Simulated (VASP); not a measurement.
All values below come from rev-vdW-DF2, VASP's PBE PAW potentials (set 64) (plane waves; VASP 6.6.1).

The input files of a VASP run:

### INCAR
```
# general
SYSTEM  =Eu
PREC    =Accurate
ENCUT   =520   # plane-wave cut-off (eV)
LREAL   =.False.   # projection in real space or not
LASPH   =.True.   # aspherical one-centre terms

# electronic loop
EDIFF   =1E-6   # SCF stop (eV)
NELM    =100   # most electronic steps
ALGO    =Normal
LMAXMIX =6   # l cut-off of mixed one-centre charges

# smearing
ISMEAR  =1
SIGMA   =0.1

# functional
GGA     =MK
LUSE_VDW=.True.
AGGAC   =0.0
PARAM1  =0.1234568
PARAM2  =0.7114
ZAB_VDW =-1.8867

# ions
IBRION  =2   # conjugate gradients
NSW     =60   # most ionic steps
ISIF    =3
EDIFFG  =-0.01   # ionic stop

# output
LWAVE   =.False.
LCHARG  =.False.
```

**POSCAR**
```
Eu
1
   -2.2900000000     2.2900000000     2.2900000000
    2.2900000000    -2.2900000000     2.2900000000
    2.2900000000     2.2900000000    -2.2900000000
Eu
1
Direct
  0.0000000000   0.0000000000   0.0000000000
```

File KPOINTS:
```
Automatic mesh
0
Gamma
10 10 10
0 0 0
```

POTCAR, in this order: Eu_2 (PBE.64 set). Program: vasp_std.

Output

**OSZICAR**
```
       N       E                     dE             d eps       ncg     rms          rms(c)
DAV:   1     0.120632030599E+02    0.12063E+02   -0.37376E+03   784   0.804E+02
DAV:   2     0.579780404320E+00   -0.11483E+02   -0.11334E+02  1048   0.112E+02
DAV:   3     0.389255471686E+00   -0.19052E+00   -0.18519E+00  1144   0.106E+01
DAV:   4     0.388034938756E+00   -0.12205E-02   -0.12204E-02  1104   0.108E+00
DAV:   5     0.388027771249E+00   -0.71675E-05   -0.71674E-05  1144   0.747E-02    0.629E+00
DAV:   6     0.376382167591E+00   -0.11646E-01   -0.17886E-03  1200   0.350E-01    0.376E+00
DAV:   7     0.369587969796E+00   -0.67942E-02   -0.49440E-03  1144   0.547E-01    0.534E-02
DAV:   8     0.369466853048E+00   -0.12112E-03   -0.19130E-04  1232   0.917E-02    0.136E-02
DAV:   9     0.369447429518E+00   -0.19424E-04   -0.20408E-05   904   0.261E-02    0.569E-03
DAV:  10     0.369446300548E+00   -0.11290E-05   -0.38261E-06  1288   0.136E-02    0.141E-03
DAV:  11     0.369446215388E+00   -0.85160E-07   -0.57007E-08   584   0.213E-03
   1 F= 0.36944622E+00 E0= 0.36951968E+00  d E =0.369446E+00
       N       E                     dE             d eps       ncg     rms          rms(c)
DAV:   1     0.169444894086E+00   -0.20000E+00   -0.36442E+00   832   0.196E+01    0.170E+00
DAV:   2     0.288561269661E+00    0.11912E+00   -0.11929E-01  1136   0.342E+00    0.915E-01
DAV:   3     0.338127430516E+00    0.49566E-01   -0.14780E-01  1160   0.366E+00    0.425E-01
DAV:   4     0.338245132032E+00    0.11770E-03   -0.11685E-03   928   0.304E-01    0.200E-01
DAV:   5     0.338243620359E+00   -0.15117E-05   -0.32852E-04  1144   0.147E-01    0.141E-02
DAV:   6     0.338246540308E+00    0.29199E-05   -0.12506E-05  1216   0.308E-02    0.464E-03
DAV:   7     0.338246355813E+00   -0.18449E-06   -0.34041E-07   456   0.432E-03
   2 F= 0.33824636E+00 E0= 0.33821096E+00  d E =-.311999E-01
       N       E                     dE             d eps       ncg     rms          rms(c)
DAV:   1     0.188411105089E+00   -0.14984E+00   -0.30057E+00   832   0.180E+01    0.156E+00
DAV:   2     0.286130469268E+00    0.97719E-01   -0.98961E-02  1128   0.315E+00    0.831E-01
DAV:   3     0.326344356324E+00    0.40214E-01   -0.12058E-01  1152   0.335E+00    0.389E-01
DAV:   4     0.326425998248E+00    0.81642E-04   -0.10234E-03   904   0.279E-01    0.163E-01
DAV:   5     0.326426072347E+00    0.74099E-07   -0.25024E-04  1136   0.137E-01    0.147E-02
DAV:   6     0.326429255653E+00    0.31833E-05   -0.10504E-05  1176   0.291E-02    0.405E-03
DAV:   7     0.326429111637E+00   -0.14402E-06   -0.29013E-07   416   0.433E-03
   3 F= 0.32642911E+00 E0= 0.32649498E+00  d E =-.430171E-01
       N       E                     dE             d eps       ncg     rms          rms(c)
DAV:   1     0.319690741878E+00   -0.67385E-02   -0.14069E-01   864   0.390E+00    0.335E-01
DAV:   2     0.324197293382E+00    0.45066E-02   -0.45824E-03  1128   0.684E-01    0.178E-01
DAV:   3     0.326057092551E+00    0.18598E-02   -0.56446E-03  1136   0.732E-01    0.847E-02
DAV:   4     0.326057015800E+00   -0.76751E-07   -0.54805E-05  1000   0.650E-02    0.332E-02
DAV:   5     0.326055426974E+00   -0.15888E-05   -0.11730E-05  1160   0.306E-02    0.342E-03
DAV:   6     0.326055811814E+00    0.38484E-06   -0.36583E-07   440   0.587E-03
   4 F= 0.32605581E+00 E0= 0.32617503E+00  d E =-.433904E-01
```

OUTCAR:
```
------------------------ aborting loop because EDIFF is reached ----------------------------------------
  FORCE on cell =-STRESS in cart. coord.  units (eV):
  Direction    XX          YY          ZZ          XY          YZ          ZX
  --------------------------------------------------------------------------------------
  Total        0.0012966      0.0012966      0.0012966      0.0000000      0.0000000     -0.0000000
  in kB        0.0507766      0.0507766      0.0507766      0.0000000      0.0000000     -0.0000000
  external PRESSURE =       0.0507766 kB  Pullay stress =       0.0000000 kB
  volume of cell :       40.91
      direct lattice vectors                 reciprocal lattice vectors
    -2.170712274  2.170712274  2.170712274     0.000000000  0.230339141  0.230339141
     2.170712274 -2.170712274  2.170712274     0.230339141  0.000000000  0.230339141
     2.170712274  2.170712274 -2.170712274     0.230339141  0.230339141  0.000000000
 POSITION                                       TOTAL-FORCE (eV/Angst)
 -----------------------------------------------------------------------------------
     -2.17071      2.17071      2.17071        -0.000000      0.000000      0.000000
 -----------------------------------------------------------------------------------
    total drift:                                0.000000      0.000000     -0.000000
  FREE ENERGIE OF THE ION-ELECTRON SYSTEM (eV)
  ---------------------------------------------------
  free  energy   TOTEN  =         0.3260558118 eV

  energy  without entropy=        0.3264134516  energy(sigma->0) =        0.32617503

 reached required accuracy - stopping structural energy minimisation
```
(Selected blocks of OUTCAR.)

File CONTCAR:
```
Eu
   1.00000000000000
    -2.1707122737868536    2.1707122737868536    2.1707122737868536
     2.1707122737868536   -2.1707122737868536    2.1707122737868536
     2.1707122737868536    2.1707122737868536   -2.1707122737868536
  Eu
     1
Direct
     1.0000000000000000    0.0000000000000000    0.0000000000000000
```

File OUTCAR:
```
 val. band max:        1.8821146841   @ k =   0.3000   0.3000   0.0000

 cond. band min:       1.9318273877   @ k =  -0.4000  -0.4000   0.1000


 Fermi energy:         1.9174418640

 k-point     1 :       0.0000    0.0000    0.0000
  band No.  band energies     occupation
      1     -16.5241      2.00000
      2     -16.5241      2.00000
      3     -16.5241      2.00000
      4      -1.9853      2.00000
      5       4.5190      0.00000
      6       4.5190      0.00000
      7       4.5190      0.00000
      8       6.3303      0.00000

 k-point     2 :       0.1000    0.0000    0.0000
  band No.  band energies     occupation
      1     -16.5825      2.00000
      2     -16.5419      2.00000
      3     -16.5244      2.00000
      4      -1.7386      2.00000
      5       4.3180      0.00000
      6       4.3932      0.00000
      7       4.7679      0.00000
      8       6.0402      0.00000

 k-point     3 :       0.2000    0.0000    0.0000
  band No.  band energies     occupation
      1     -16.7312      2.00000
      2     -16.5881      2.00000
      3     -16.5254      2.00000
      4      -1.0630      2.00000
      5       3.8692     -0.00000
      6       3.8708     -0.00000
      7       5.4962      0.00000
      8       5.9186      0.00000

 k-point     4 :       0.3000    0.0000    0.0000
  band No.  band energies     occupation
      1     -16.9069      2.00000
      2     -16.6444      2.00000
      3     -16.5267      2.00000
      4      -0.1742      2.00000
      5       3.3050     -0.00000
      6       3.4158     -0.00000
      7       6.1651      0.00000
      8       6.5275      0.00000

 k-point     5 :       0.4000    0.0000    0.0000
  band No.  band energies     occupation
      1     -17.0432      2.00000
      2     -16.6893      2.00000
      3     -16.5277      2.00000
      4       0.5102      2.00000
      5       3.1026     -0.00000
      6       3.2161     -0.00000
      7       6.3206      0.00000
...
```

The 4f electrons are frozen in the core of the lanthanide potential, so 4f levels and their magnetism are missing. Eu is a metal: the printed band maximum and minimum are the mesh's levels next to the Fermi energy, not the edges of a gap. Energy and stress use the plane-wave basis of the starting cell.

The compound is Eu in the bcc structure. This run relaxes it. Symmetry was kept, so distortions that lower it aren't found.
